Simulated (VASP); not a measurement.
# Cl in VASP: further runs, part 2 of 2

VASP 6.6.1. The steps go on from the part before.

### 3 Single point, PBE+D3(BJ)

File INCAR:

```
SYSTEM = Cl
PREC     = Accurate       ! precision mode
ENCUT    = 520            ! plane-wave cutoff, eV
EDIFF    = 1E-6           ! SCF threshold, eV
ISMEAR   = -1             ! smearing method
SIGMA    = 0.02           ! smearing width, eV
LREAL    = Auto         
LASPH    = .TRUE.         ! aspherical terms in the spheres
NELM     = 60             ! most SCF steps
ALGO     = Normal         ! electronic algorithm
ISIF     = 2              ! what is computed and relaxed
LWAVE    = .FALSE.        ! write WAVECAR
LCHARG   = .TRUE.         ! write CHGCAR
GGA      = PE             ! functional
IVDW     = 12             ! dispersion correction
LELF     = .TRUE.         ! ELF
LVHAR    = .TRUE.       
NBANDS   = 70             ! bands
```

File KPOINTS:

```
regular mesh
0
G
  1 1 1
  0 0 0
```

File POSCAR:

```
Cl
1.0
    7.8297350000      0.0000000000      0.0000000000
    0.0000000000      7.8297350000      0.0000000000
    0.0000000000      0.0000000000      7.8297350000
Cl
16
Direct
    0.3443539277      0.5775418964      0.3146722079
    0.3354775098      0.6182329287      0.0033845334
   -0.0088891897      1.0394732389      0.7800902585
    0.1323033283      1.0403034075      0.5361228701
    0.5918335678     -0.0184936016      0.6523081560
    0.7086829886      0.0128612271      0.4225941236
    0.9545533789      0.5578605151      0.3021430483
    0.9781684821      0.5689847741      0.6153592682
    0.9463027804      0.5854221120      0.9933797249
    0.6276329914      0.6227158390      1.0041719164
    0.3284146909      0.0006258194      0.2648493212
    0.1731731661      0.0571028266      0.0307673248
    0.3605741446      0.5679630281      0.5801856640
    0.6916070595      0.5557020768      0.6185777680
    0.6642114963      0.0026820831      1.0432920144
    0.6528828881      0.2781447903      1.0265226090
```

Potentials or basis: VASP PAW PBE potentials, release 64 (Cl).

Launch:

```sh
$ cat potpaw_PBE.64/Cl/POTCAR > POTCAR
$ mpirun -np 1 vasp_gam > vasp.out
```

Run time: 87 s. Hardware: 1 thread of Intel Xeon Platinum 8488C (Sapphire Rapids), shared host; peak memory 0.41 GiB.

Results (log left out):

```
Free energy                : -33.2398 eV
Pressure                   : -3.1 GPa
Largest force              : 1.255 eV/Å
Dispersion energy per atom : -0.144 eV
```

Forces in eV/Å, atoms in the order of the input:
```
Cl   0.458  0.034 -0.233
Cl   0.038 -0.490 -0.611
Cl   0.102  0.314 -0.495
Cl   0.311 -0.231  0.242
Cl   0.235  0.282  0.052
Cl  -0.381 -0.162  0.080
Cl   0.029  0.342 -0.290
Cl  -0.440 -0.173 -0.305
Cl   0.486  0.203  0.606
Cl   0.133 -0.082  0.351
Cl  -0.853  0.873 -0.162
Cl   0.361 -0.615  0.468
Cl  -0.008 -0.019  1.255
Cl  -0.262 -0.039 -0.521
Cl  -0.014  0.307 -0.459
Cl  -0.195 -0.545  0.023
```

Stress tensor (GPa, compression positive):
```
-3.51  0.12 -0.10
 0.12 -1.48 -0.02
-0.10 -0.02 -4.26
```

Levels at points of the mesh, in eV from the Fermi level:
```
           k point  band 53  band 54  band 55  band 56  band 57  band 58  band 59  band 60
(0.00, 0.00, 0.00)    -1.04    -0.66    -0.58    -0.56     0.88     1.00     1.20     1.31
```

Caveat: the k points lie up to 0.80 Å⁻¹ apart, too coarse for converged energies, forces and pressures; the atoms stand as in a frame of molecular dynamics.

### 4 Molecular dynamics, PBE+D3(BJ)

File INCAR:

```
PREC = Accurate
ENCUT = 520
EDIFF = 1E-5
ISMEAR = -1
SIGMA = 0.02
LREAL = Auto
LASPH = T
NELM = 60
ALGO = Normal
ISIF = 2
LWAVE = F
LCHARG = F
GGA = PE
IVDW = 12
NBANDS = 70
IBRION = 0
NSW = 40
POTIM = 3.0
TEBEG = 400.0
TEEND = 400.0
ISYM = 0
NELMIN = 4
RANDOM_SEED = 223913 0 0
MDALGO = 3
LANGEVIN_GAMMA = 20
```

File KPOINTS:

```
regular mesh
0
Gamma
  1 1 1
```

File POSCAR:

```
Cl
1.0
    7.8297350000      0.0000000000      0.0000000000
    0.0000000000      7.8297350000      0.0000000000
    0.0000000000      0.0000000000      7.8297350000
Cl
16
Direct
    0.3838863200      0.5267641900      0.2137155500
    0.2614893700      0.4847619200     -0.0181655200
    0.0793137300      0.9055388200      0.9830995000
    0.1682836800      1.0033439900      0.7479465000
    0.7442910200      0.0413745800      0.5503605600
    0.7307186300      0.0429286800      0.2813802300
    0.9250666900      0.5063466000      0.3473138200
    0.9509467700      0.4944225600      0.6170294500
    0.9086982300      0.5035855400      0.9762071600
    0.6698059000      0.6074800200      0.9225240100
    0.2931361200      0.1472611300      0.4885243300
    0.2053299600      0.0511077000      0.2599915600
    0.3972512100      0.7269388800      0.6204142700
    0.5664097300      0.5975011200      0.4764368500
    0.7320113300      0.0621344500      0.9191113100
    0.5308045000      0.2285488400      0.9106797000
```

Launch:

```sh
$ cat potpaw_PBE.64/Cl/POTCAR > POTCAR
$ mpirun -np 1 vasp_gam > vasp.out
```

It took 17 min on 1 thread of Intel Xeon Platinum 8488C (Sapphire Rapids), shared host; peak memory 0.53 GiB.

The run converged. Its results:

| Item | Value |
| --- | --- |
| Dispersion energy per atom | -0.142 eV |

Step by step:
```tsv
step	potential energy change (eV)	largest force (eV/Å)	pressure (GPa)	volume (Å³)	temperature (K)
1	0.0000	0.4860	-1.01	480.00	355
2	0.0004	0.5310	-1.02	480.00	299
3	0.0095	0.6220	-1.01	480.00	271
4	0.0177	0.6950	-0.94	480.00	291
5	0.0355	0.7561	-0.85	480.00	303
6	0.0540	0.7506	-0.72	480.00	297
7	0.0817	0.7389	-0.57	480.00	301
8	0.1164	0.9906	-0.41	480.00	314
9	0.1540	1.2753	-0.28	480.00	340
10	0.1913	1.4930	-0.13	480.00	343
11	0.2269	1.5863	0.00	480.00	328
12	0.2652	1.5446	0.13	480.00	337
13	0.3022	1.4169	0.21	480.00	316
14	0.3390	1.2631	0.25	480.00	279
15	0.3695	1.5500	0.26	480.00	269
16	0.3736	1.5683	0.22	480.00	266
17	0.3816	1.4632	0.14	480.00	252
18	0.3917	1.3984	0.15	480.00	256
19	0.3975	1.1811	0.11	480.00	245
20	0.4084	0.8186	0.03	480.00	245
21	0.4221	1.0417	-0.04	480.00	253
22	0.4400	1.2295	-0.10	480.00	281
23	0.4467	1.1305	-0.21	480.00	340
24	0.4502	1.1912	-0.28	480.00	346
25	0.4414	1.1750	-0.32	480.00	324
26	0.4323	1.0696	-0.38	480.00	322
27	0.4113	0.9744	-0.48	480.00	355
28	0.3851	0.9718	-0.59	480.00	381
29	0.3726	0.9614	-0.68	480.00	399
30	0.3602	0.8849	-0.73	480.00	431
31	0.3746	0.9707	-0.74	480.00	466
32	0.3926	1.1075	-0.77	480.00	459
33	0.4226	1.2114	-0.81	480.00	435
34	0.4699	1.3089	-0.79	480.00	448
35	0.5287	1.3488	-0.72	480.00	446
36	0.5747	1.5266	-0.70	480.00	431
37	0.5981	1.4900	-0.69	480.00	400
38	0.6254	1.4605	-0.60	480.00	353
39	0.6303	1.1830	-0.59	480.00	328
40	0.6253	1.0714	-0.57	480.00	336
```

Caveat: the k points lie up to 0.80 Å⁻¹ apart, too coarse for converged energies, forces and pressures.

### 5 Molecular dynamics, PBE+D3(BJ)

File INCAR:

```
PREC = Accurate ; ENCUT = 520
EDIFF = 1E-5 ; ISMEAR = -1
SIGMA = 0.02 ; LREAL = Auto
LASPH = T ; NELM = 80
ALGO = Normal ; ISIF = 2
LWAVE = F ; LCHARG = F
GGA = PE ; IVDW = 12
IBRION = 0 ; NSW = 40
POTIM = 2.0 ; TEBEG = 400.0
TEEND = 400.0 ; ISYM = 0
NELMIN = 4 ; RANDOM_SEED = 979182 0 0
MDALGO = 1 ; ANDERSEN_PROB = 0.0
```

File KPOINTS:

```
Automatic mesh
0
Gamma
  1 1 1
```

File POSCAR:

```
Cl
1.0
    7.8297350000      0.0000000000      0.0000000000
    0.0000000000      7.8297350000      0.0000000000
    0.0000000000      0.0000000000      7.8297350000
Cl
16
Direct
    0.3375692600      0.5681632200      0.2356964000
    0.3254052900      0.5837370800     -0.0303084200
    0.0738410900      0.9102791400      0.9175441200
    0.1585903100      1.0172611200      0.6799882600
    0.7323480800      0.0289519000      0.5594983700
    0.7579902700      0.0460370200      0.3088528500
    0.9187100300      0.5561778500      0.3330851500
    0.9363192800      0.5465651300      0.6181389200
    0.9460770500      0.5318772600      0.9849313700
    0.6598732200      0.6093595600      1.0025188500
    0.3082220800      0.1736765900      0.4181011300
    0.2164108100      0.0797839200      0.1848480200
    0.2972182100      0.5673446400      0.5949455200
    0.5692188700      0.5663417800      0.5712702700
    0.7044230200      0.0435549100      0.9157554900
    0.5390839900      0.2380128300      0.8935615600
```

Launch:

```sh
$ cat potpaw_PBE.64/Cl/POTCAR > POTCAR
$ mpirun -np 1 vasp_gam > vasp.out
```

Run time: 13 min. Hardware: 1 thread of Intel Xeon Platinum 8488C (Sapphire Rapids), shared host; peak memory 0.53 GiB.

Results (log left out):

- Dispersion energy per atom: -0.143 eV

The path:
| step | potential energy change (eV) | largest force (eV/Å) | pressure (GPa) | volume (Å³) | temperature (K) |
| --- | --- | --- | --- | --- | --- |
| 1 | 0.0000 | 1.5660 | -2.15 | 480.00 | 400 |
| 2 | -0.0046 | 1.6378 | -2.02 | 480.00 | 402 |
| 3 | -0.0155 | 1.6552 | -1.88 | 480.00 | 408 |
| 4 | -0.0333 | 1.6134 | -1.74 | 480.00 | 417 |
| 5 | -0.0580 | 1.5195 | -1.62 | 480.00 | 430 |
| 6 | -0.0886 | 1.3793 | -1.49 | 480.00 | 445 |
| 7 | -0.1238 | 1.2085 | -1.38 | 480.00 | 463 |
| 8 | -0.1611 | 1.1385 | -1.28 | 480.00 | 482 |
| 9 | -0.1976 | 1.1530 | -1.18 | 480.00 | 501 |
| 10 | -0.2298 | 1.1148 | -1.08 | 480.00 | 518 |
| 11 | -0.2537 | 1.0306 | -0.98 | 480.00 | 530 |
| 12 | -0.2652 | 0.9066 | -0.89 | 480.00 | 536 |
| 13 | -0.2609 | 0.9602 | -0.78 | 480.00 | 533 |
| 14 | -0.2391 | 1.3206 | -0.68 | 480.00 | 522 |
| 15 | -0.2002 | 1.7500 | -0.58 | 480.00 | 502 |
| 16 | -0.1477 | 2.1905 | -0.48 | 480.00 | 475 |
| 17 | -0.0881 | 2.6015 | -0.40 | 480.00 | 445 |
| 18 | -0.0299 | 2.9246 | -0.35 | 480.00 | 415 |
| 19 | 0.0182 | 3.1119 | -0.34 | 480.00 | 390 |
| 20 | 0.0497 | 3.1360 | -0.36 | 480.00 | 374 |
| 21 | 0.0620 | 2.9996 | -0.43 | 480.00 | 368 |
| 22 | 0.0567 | 2.7195 | -0.54 | 480.00 | 370 |
| 23 | 0.0388 | 2.3499 | -0.68 | 480.00 | 379 |
| 24 | 0.0142 | 1.9378 | -0.85 | 480.00 | 392 |
| 25 | -0.0119 | 1.5392 | -1.03 | 480.00 | 405 |
| 26 | -0.0357 | 1.2804 | -1.21 | 480.00 | 418 |
| 27 | -0.0558 | 1.2756 | -1.40 | 480.00 | 428 |
| 28 | -0.0719 | 1.2470 | -1.57 | 480.00 | 436 |
| 29 | -0.0849 | 1.1948 | -1.74 | 480.00 | 443 |
| 30 | -0.0961 | 1.1261 | -1.89 | 480.00 | 449 |
| 31 | -0.1067 | 1.0426 | -2.02 | 480.00 | 454 |
| 32 | -0.1176 | 1.1149 | -2.14 | 480.00 | 460 |
| 33 | -0.1294 | 1.2079 | -2.23 | 480.00 | 466 |
| 34 | -0.1422 | 1.2752 | -2.31 | 480.00 | 473 |
| 35 | -0.1558 | 1.3192 | -2.37 | 480.00 | 480 |
| 36 | -0.1696 | 1.3487 | -2.40 | 480.00 | 487 |
| 37 | -0.1831 | 1.3608 | -2.42 | 480.00 | 494 |
| 38 | -0.1956 | 1.3638 | -2.43 | 480.00 | 500 |
| 39 | -0.2070 | 1.3548 | -2.42 | 480.00 | 506 |
| 40 | -0.2172 | 1.3387 | -2.40 | 480.00 | 511 |

Caveat: the k points lie up to 0.80 Å⁻¹ apart, too coarse for converged energies, forces and pressures.

### 6 Overview

| task | cell | pressure (GPa) | largest force (eV/Å) |
| --- | --- | --- | --- |
| single point | as given, atomic positions A | -3.3 | 1.25 |
| single point | as given, atomic positions B | -3.1 | 1.26 |
| molecular dynamics | as given, atomic positions C | - | - |
| molecular dynamics | as given, atomic positions D | - | - |

Alike in all rows: level PBE+D3(BJ); potentials or basis VASP PAW PBE potentials, release 64 (Cl); no spin polarisation; k mesh 1 × 1 × 1; cutoff (eV) 520; smearing fermi-dirac 0.02 eV.

Caveats: all runs use coarse meshes; the atoms stand as in a frame of molecular dynamics (at least some runs).

Absolute energies hang on the potentials; compare differences alone.
